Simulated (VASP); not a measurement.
# Gap, carriers and strain in BiSb, part 3 of 3

Aim: the gap of BiSb, the masses at its band edges and their response to strain. The cell is generated by rule, not measured, and may not be a known phase.

VASP 6.6.1, plane waves and PAW; the level of theory is named at each step.

Still holding for the runs below: The k-mesh is coarse for a metal.

So far. Step 3 (Bands on a dense mesh): Of the bands kept, 5 cross the Fermi level on this path.

The structure was built from a prototype and need not be the compound's stable phase.

### 6. Bands with HSE06

This step: HSE06; plane waves and PAW (Sb, Bi_d); invented cell (VASP 6.6.1).

A quarter of screened exact exchange corrects much of the semilocal gap error; its cost forces a coarser mesh.

INCAR

```
SYSTEM = BiSb
PREC = Accurate
ENCUT = 400
EDIFF = 1E-06
NELM = 100
ISMEAR = 0
SIGMA = 0.02
LREAL = .FALSE.
ALGO = Normal
LHFCALC = .TRUE.
AEXX = 0.25
GGA = PE
HFSCREEN = 0.2
LASPH = .TRUE.
NBANDS = 16
PRECFOCK = Fast
LORBIT = 11
LWAVE = .FALSE.
LCHARG = .FALSE.
KPAR = 4
ISIF = 2
```

POSCAR

```
BiSb
1.0
    3.8191700000      0.0000000000      0.0000000000
    0.0000000000      3.8191700000      0.0000000000
    0.0000000000      0.0000000000      3.8191700000
Sb Bi
1 1
Direct
    0.0000000000      0.0000000000      0.0000000000
    0.5000000000      0.5000000000      0.5000000000
```

KPOINTS

```
Automatic mesh
0
Gamma
4 4 4
0 0 0
```

KPOINTS_OPT

```
Line mode
8
Line-mode
Reciprocal
  0.00000000   0.00000000   0.00000000 GAMMA
  0.00000000   0.50000000   0.00000000 X

  0.00000000   0.50000000   0.00000000 X
  0.50000000   0.50000000   0.00000000 M

  0.50000000   0.50000000   0.00000000 M
  0.00000000   0.00000000   0.00000000 GAMMA

  0.00000000   0.00000000   0.00000000 GAMMA
  0.50000000   0.50000000   0.50000000 R

  0.50000000   0.50000000   0.50000000 R
  0.00000000   0.50000000   0.00000000 X

  0.50000000   0.50000000   0.00000000 M
  0.50000000   0.50000000   0.50000000 R
```

Potentials, in the order of the species: Sb and Bi_d (LDA family, release 64).

The WAVECAR or CHGCAR of an earlier step is read.

The run is started by

```sh
> mpirun -np 4 vasp_std
```

What it wrote:

```text
[banner, memory and clock lines left out]
running    4 mpi-ranks, on    1 nodes
 distrk:  each k-point on    1 cores,    4 groups
 distr:  one band on    1 cores,    1 groups

 POSCAR found type information on POSCAR SbBi
 POSCAR found :  2 types and       2 ions
 [... a notice as in an earlier step ...]

 LDA part: xc-table for (Slater+PW92), standard interpolation
 found WAVECAR, reading the header
 POSCAR, INCAR and KPOINTS ok, starting setup
 FFT: planning ... GRIDC
 FFT: planning ... GRID_SOFT
 FFT: planning ... GRID
 reading WAVECAR
 the WAVECAR file was read successfully
 initial charge from wavefunction
 entering main loop
       N       E                     dE             d eps       ncg     rms          rms(c)
DAV:   1    -0.936696175176E+01   -0.93670E+01   -0.17758E+00   320   0.889E+00    0.153E+01
DAV:   2    -0.937581374783E+01   -0.88520E-02   -0.28343E-02   368   0.124E+00    0.980E+00
DAV:   3    -0.937513479298E+01    0.67895E-03   -0.15828E-03   376   0.236E-01    0.598E+00
DAV:   4    -0.937481388700E+01    0.32091E-03   -0.24515E-04   384   0.914E-02    0.357E+00
DAV:   5    -0.937471558214E+01    0.98305E-04   -0.10502E-04   360   0.548E-02    0.211E+00
DAV:   6    -0.937469247852E+01    0.23104E-04   -0.34388E-05   376   0.334E-02    0.125E+00
DAV:   7    -0.937469063648E+01    0.18420E-05   -0.10531E-05   392   0.191E-02    0.738E-01
DAV:   8    -0.937469250955E+01   -0.18731E-05   -0.34167E-06   392   0.107E-02    0.436E-01
DAV:   9    -0.937469551882E+01   -0.30093E-05   -0.11115E-06   384   0.581E-03    0.258E-01
DAV:  10    -0.937469787682E+01   -0.23580E-05   -0.38450E-07   320   0.340E-03    0.153E-01
DAV:  11    -0.937469940845E+01   -0.15316E-05   -0.17731E-07   280   0.246E-03    0.902E-02
DAV:  12    -0.937470072954E+01   -0.13211E-05   -0.62845E-08   224   0.167E-03    0.531E-02
DAV:  13    -0.937470120067E+01   -0.47113E-06   -0.25976E-08   200   0.119E-03
   1 F= -.93747012E+01 E0= -.93747012E+01  d E =-.331618E-30
 Start KPOINTS_OPT (optional k-point list driver)
k-point batch [1-10\48]
       N       E                     dE             ncg
DAV:   1     0.449394599233E+03   -0.20372E+04      320
DAV:   2    -0.121881096933E+04   -0.16682E+04      376
DAV:   3    -0.134008120724E+04   -0.12127E+03      384
DAV:   4    -0.134374253342E+04   -0.36613E+01      432
DAV:   5    -0.134387059161E+04   -0.12806E+00      464
DAV:   6    -0.134387820853E+04   -0.76169E-02      496
DAV:   7    -0.134387829521E+04   -0.86677E-04      432
DAV:   8    -0.134387829602E+04   -0.80861E-06      344
[...]
k-point batch [41-48\48]
       N       E                     dE             ncg
DAV:   1     0.820188694925E+03   -0.51069E+04      256
DAV:   2    -0.401699911074E+03   -0.12219E+04      296
DAV:   3    -0.483053343095E+03   -0.81353E+02      296
DAV:   4    -0.485289906421E+03   -0.22366E+01      368
DAV:   5    -0.485353202180E+03   -0.63296E-01      392
DAV:   6    -0.485354615151E+03   -0.14130E-02      392
DAV:   7    -0.485354637568E+03   -0.22417E-04      376
DAV:   8    -0.485354637838E+03   -0.26949E-06      272
```

Run time: 81 s. Hardware: 4 MPI ranks of Intel Xeon 6975P-C (Granite Rapids), shared host; peak memory 1 GiB; 5.4 min of CPU time.

Parts of OUTCAR (step 6):

```text
   k-points           NKPTS =     10   k-points in BZ     NKDIM =     64   number of bands    NBANDS=     16

   NELECT =      20.0000    total number of electrons

  exchange ACFDT corr.  =         0.00000000  see jH, gK, PRB 81, 115126

 E-fermi :   8.2108

 k-point     1 :       0.0000    0.0000    0.0000
  band No.  band energies     occupation
    ...
      6      -6.3714      2.00000
      7       1.3791      2.00000
      8       6.3455      2.00000
      9       6.3455      2.00000
     10       6.3456      2.00000
     11      12.2077      0.00000
     12      12.2077      0.00000
     13      14.9764      0.00000
     14      14.9764      0.00000
     15      14.9764      0.00000
    ...

  Total        0.2913674      0.2913674      0.2913674      0.0000000     -0.0000000      0.0000000
  in kB        8.3800119      8.3800119      8.3800119      0.0000000     -0.0000000      0.0000000
  external PRESSURE =       8.3800119 kB  Pullay stress =       0.0000000 kB

 POSITION                                       TOTAL-FORCE (eV/Angst)
 -----------------------------------------------------------------------------------
      0.00000      0.00000      0.00000         0.000000      0.000000      0.000000
      1.90959      1.90959      1.90959         0.000000      0.000000      0.000000
 -----------------------------------------------------------------------------------
    total drift:                                0.000002      0.000001      0.000001

  FREE ENERGIE OF THE ION-ELECTRON SYSTEM (eV)
  ---------------------------------------------------
  free  energy   TOTEN  =        -9.3747012007 eV

  energy  without entropy=       -9.3747012007  energy(sigma->0) =       -9.37470120

[... 7 parts as in an earlier step ...]

[... 9 further parts left out ...]
```

The k-mesh is coarse for exact exchange; levels may shift by about 0.1 eV on a finer one.

Numbers from this step:

| Item | Value |
| --- | --- |
| SCF cycles | 13 |
| free energy (TOTEN) | -9.375 eV |
| Fermi energy | 8.211 eV |
| pressure | 0.8380 GPa |

Electronic bands along the path, in eV, zero at the Fermi level; # counts the bands kept:

| point | #1 | #2 | #3 | #4 | #5 | #6 | #7 | #8 |
| --- | --- | --- | --- | --- | --- | --- | --- | --- |
| Γ | -6.83 | -1.87 | -1.87 | -1.87 | 4.00 | 4.00 | 6.77 | 6.77 |
| 0.43 of the way | -8.20 | -1.88 | -1.24 | -1.24 | 4.24 | 4.40 | 5.13 | 5.13 |
| X | -11.00 | -0.34 | 0.59 | 1.22 | 1.22 | 1.54 | 1.54 | 5.82 |
| 0.57 of the way | -10.17 | -4.19 | -3.93 | 1.71 | 2.20 | 3.64 | 3.71 | 8.45 |
| M | -9.28 | -5.86 | -5.86 | 2.10 | 2.78 | 4.73 | 4.73 | 7.17 |
| 0.43 of the way | -9.15 | -4.75 | -1.27 | 0.20 | 1.77 | 3.67 | 5.45 | 7.67 |
| Γ | -6.83 | -1.87 | -1.87 | -1.87 | 4.00 | 4.00 | 6.77 | 6.77 |
| 0.43 of the way | -8.69 | -3.35 | -3.35 | 0.05 | 3.37 | 3.41 | 3.41 | 8.07 |
| R | -8.32 | -2.54 | -2.54 | -2.54 | -2.53 | -2.53 | -2.53 | 15.64 |
| 0.43 of the way | -9.46 | -3.98 | -3.76 | -1.56 | -1.43 | 2.64 | 2.81 | 10.36 |
| X | -11.00 | -0.34 | 0.59 | 1.22 | 1.22 | 1.54 | 1.54 | 5.82 |
| jump to M | -9.28 | -5.86 | -5.86 | 2.10 | 2.78 | 4.73 | 4.73 | 7.17 |
| 0.57 of the way | -8.76 | -4.75 | -4.75 | -1.11 | -1.01 | 0.66 | 0.66 | 12.08 |
| R | -8.32 | -2.54 | -2.54 | -2.54 | -2.53 | -2.53 | -2.53 | 15.64 |

Of the projections kept (Sb, Bi), the largest for each band there; the rest of the weight can lie on other orbitals:

| point | #1 | #2 | #3 | #4 | #5 | #6 | #7 | #8 |
| --- | --- | --- | --- | --- | --- | --- | --- | --- |
| Γ | Sb 0.53 | Sb 0.50 | Sb 0.50 | Sb 0.50 | Sb 0.53 | Sb 0.53 | Bi 0.55 | Bi 0.55 |
| X | Sb 0.89 | Sb 0.61 | Bi 0.60 | Sb 0.93 | Sb 0.93 | Bi 0.94 | Bi 0.94 | Sb 1.00 |
| M | Sb 0.98 | Bi 0.53 | Bi 0.53 | Sb 1.00 | Bi 1.00 | Bi 0.53 | Bi 0.53 | Bi 0.66 |
| Γ | Sb 0.53 | Sb 0.50 | Sb 0.50 | Sb 0.50 | Sb 0.53 | Sb 0.53 | Bi 0.55 | Bi 0.55 |
| R | Sb 1.00 | Sb 0.90 | Sb 0.90 | Sb 0.90 | Bi 0.94 | Bi 0.94 | Bi 0.94 | Sb 0.83 |
| X | Sb 0.89 | Sb 0.61 | Bi 0.60 | Sb 0.93 | Sb 0.93 | Bi 0.94 | Bi 0.94 | Sb 1.00 |

The electronic bands as a text plot (rows in eV, shown from -8.0 to 4.7 only):

```
    4.4 | * **        *      ** ** **    **         ***   *
    3.9 |***        **   *  *     *                 ***
    3.4 |     *    **          *       **
    2.9 |    *    *   ******         **            *   **  *
    2.3 |      *  * ** **                  *              *
    1.8 |     * *******  *  *            **              ** *
    1.3 |      *****      ** **                        *** *
    0.7 |      **                    **          **    *** * *
    0.2 |                   ***        **  *          *     *
   -0.3 |     * **             *            **           *  * *
   -0.8 |    * * *           **    **           *   ** **    *
   -1.4 |  ****   *         *  ***          **     *   **      *
   -1.9 |****     *             *****    **      **   *       *
   -2.4 |                       **            ***     *        **
   -3.0 |          *           *     **             **
   -3.5 |                 **           *******  *  ***         *
   -4.0 |           *        **                  ***          *
   -4.6 |                   *                                *
   -5.1 |            *   *                                  *
   -5.6 |             ******                              **
   -6.1 |
   -6.7 |*                        *
   -7.2 | *                     ** **
   -7.7 |  *                   *
         Γ      X      M          Γ            R        X|M     R
```

### 7. Outcome

```
gap, LDA                               : none
gap with spin-orbit coupling           : none
gap, HSE06 without spin-orbit coupling : none
```

**Reading.** At this level the bands overlap or touch. Masses were not obtained, since there is no gap at this level. The strain response was not obtained, since there is no gap at this level.

[Lines on the potential files, build, host, timing and source positions are cut from VASP's logs without a mark.]

[Logs are printed without paths, hosts, clocks, repeated set-up lines and the standing remarks that a program may print on its own settings, such as how far it seeks lower states.]

[Hosts, paths, dates, database ids (printed as entryN), source tags and the programs' standing remarks are cut or masked in the printed files.]

[In band tables of VASP the shares of atoms and orbitals are scaled to a sum of 1 inside the atoms' spheres.]
